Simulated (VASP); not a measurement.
Calculation: PBEsol GGA, VASP's PBE PAW potentials (set 64) (plane waves; VASP).

The input files of a VASP run:

File POSCAR:
```
NbC
1
   -0.0000000000     2.2022536488     2.2022536488
    2.2022536488     0.0000000000     2.2022536488
    2.2022536488     2.2022536488     0.0000000000
Nb C
1 1
Direct
  0.0000000000   0.0000000000   0.0000000000
  0.5000000000   0.5000000000   0.5000000000
```

### INCAR
```
! general
SYSTEM  = NbC
PREC    = Accurate
ENCUT   = 620
LREAL   = .FALSE.
LASPH   = .TRUE.

! electronic loop
EDIFF   = 1E-6
NELM    = 100
ALGO    = Normal
LMAXMIX = 4

! smearing
ISMEAR  = 1
SIGMA   = 0.1

! functional
GGA     = PS

! ions
IBRION  = 2
NSW     = 40
ISIF    = 3
EDIFFG  = -0.02
PSTRESS = 100

! output
LWAVE   = .FALSE.
LCHARG  = .FALSE.
```

### KPOINTS
```
kpoints
0
G
14 14 14
0 0 0
```

POTCAR, in this order: Nb_sv C (PBE.64 set). Program: vasp_std.

What VASP printed:

File OSZICAR:
```
       N       E                     dE             d eps       ncg     rms          rms(c)
DAV:   1     0.174091674184E+03    0.17409E+03   -0.10344E+04  2496   0.164E+03
DAV:   2    -0.135386214073E+02   -0.18763E+03   -0.17950E+03  2760   0.542E+02
DAV:   3    -0.246609649384E+02   -0.11122E+02   -0.10488E+02  3584   0.106E+02
DAV:   4    -0.253742735250E+02   -0.71331E+00   -0.70858E+00  3816   0.263E+01
DAV:   5    -0.254040653286E+02   -0.29792E-01   -0.29769E-01  3840   0.451E+00    0.137E+01
DAV:   6    -0.219424871328E+02    0.34616E+01   -0.17170E+01  3880   0.379E+01    0.402E+00
DAV:   7    -0.218483591446E+02    0.94128E-01   -0.57370E-01  3312   0.846E+00    0.249E+00
DAV:   8    -0.218420612530E+02    0.62979E-02   -0.11903E-01  3060   0.341E+00    0.505E-01
DAV:   9    -0.218399734622E+02    0.20878E-02   -0.27628E-02  3764   0.117E+00    0.312E-01
DAV:  10    -0.218399676380E+02    0.58241E-05   -0.14374E-03  3292   0.494E-01    0.953E-02
DAV:  11    -0.218398757079E+02    0.91930E-04   -0.64250E-04  3736   0.193E-01    0.274E-02
DAV:  12    -0.218398757120E+02   -0.40764E-08   -0.34326E-05  3904   0.868E-02    0.850E-03
DAV:  13    -0.218398745976E+02    0.11144E-05   -0.51825E-06  3692   0.228E-02    0.289E-03
DAV:  14    -0.218398747484E+02   -0.15087E-06   -0.45457E-07  1616   0.136E-02
   1 F= -.20506595E+02 E0= -.20506285E+02  d E =-.205066E+02
```

OUTCAR:
```
------------------------ aborting loop because EDIFF is reached ----------------------------------------
  FORCE on cell =-STRESS in cart. coord.  units (eV):
  Direction    XX          YY          ZZ          XY          YZ          ZX
  --------------------------------------------------------------------------------------
  Total        1.3273328      1.3273328      1.3273328      0.0000000     -0.0000000      0.0000000
  in kB       99.5539269     99.5539269     99.5539269      0.0000000     -0.0000000      0.0000000
  external PRESSURE =      -0.4460731 kB  Pullay stress =     100.0000000 kB
  volume of cell :       21.36
      direct lattice vectors                 reciprocal lattice vectors
     0.000000000  2.202253649  2.202253649    -0.227040151  0.227040151  0.227040151
     2.202253649  0.000000000  2.202253649     0.227040151 -0.227040151  0.227040151
     2.202253649  2.202253649  0.000000000     0.227040151  0.227040151 -0.227040151
  FREE ENERGIE OF THE ION-ELECTRON SYSTEM (eV)
  ---------------------------------------------------
  free  energy   TOTEN  =       -21.8398747484 eV

  energy  without entropy=      -21.8389461695  energy(sigma->0) =      -21.83956522
  enthalpy is  TOTEN    =       -20.5065945537 eV   P V=        1.3332801948

 reached required accuracy - stopping structural energy minimisation
```
(Selected blocks of OUTCAR.)

File OUTCAR:
```
 val. band max:       13.0912289578   @ k =   0.1429   0.0714   0.0000

 cond. band min:      13.2012314327   @ k =  -0.2143   0.2143   0.0714


 Fermi energy:        13.1972770980

 k-point     1 :       0.0000    0.0000    0.0000
  band No.  band energies     occupation
      1     -42.4372      2.00000
      2     -18.1369      2.00000
      3     -18.1369      2.00000
      4     -18.1369      2.00000
      5      -0.5441      2.00000
      6      11.7088      2.00000
      7      11.7088      2.00000
      8      11.7088      2.00000
      9      12.8742      2.00005
     10      12.8742      2.00005
     11      12.8742      2.00005
     12      13.5072     -0.00011

 k-point     2 :       0.0714    0.0000    0.0000
  band No.  band energies     occupation
      1     -42.4308      2.00000
      2     -18.1903      2.00000
      3     -18.1418      2.00000
      4     -18.1418      2.00000
      5      -0.4041      2.00000
      6      11.1162      2.00000
      7      11.4570      2.00000
      8      11.4570      2.00000
      9      12.2318      2.00000
     10      12.2318      2.00000
     11      13.2133      0.73280
     12      14.6748     -0.00000

 k-point     3 :       0.1429    0.0000    0.0000
  band No.  band energies     occupation
      1     -42.4126      2.00000
      2     -18.3372      2.00000
      3     -18.1552      2.00000
      4     -18.1552      2.00000
      5      -0.0019      2.00000
      6      10.0357      2.00000
      7      10.4732      2.00000
      8      10.4732      2.00000
      9      12.4422      2.00000
     10      12.4422      2.00000
     11      13.6569     -0.00000
     12      16.2487      0.00000

 k-point     4 :       0.2143    0.0000    0.0000
  band No.  band energies     occupation
      1     -42.3862      2.00000
      2     -18.5438      2.00000
      3     -18.1745      2.00000
      4     -18.1745      2.00000
      5       0.6138      2.00000
      6       8.8590      2.00000
...
```

The compound is NbC in the rock salt structure. It was relaxed first under an external pressure of 10 GPa. The electron count is odd and the run is not spin-polarised, which forces a metal.
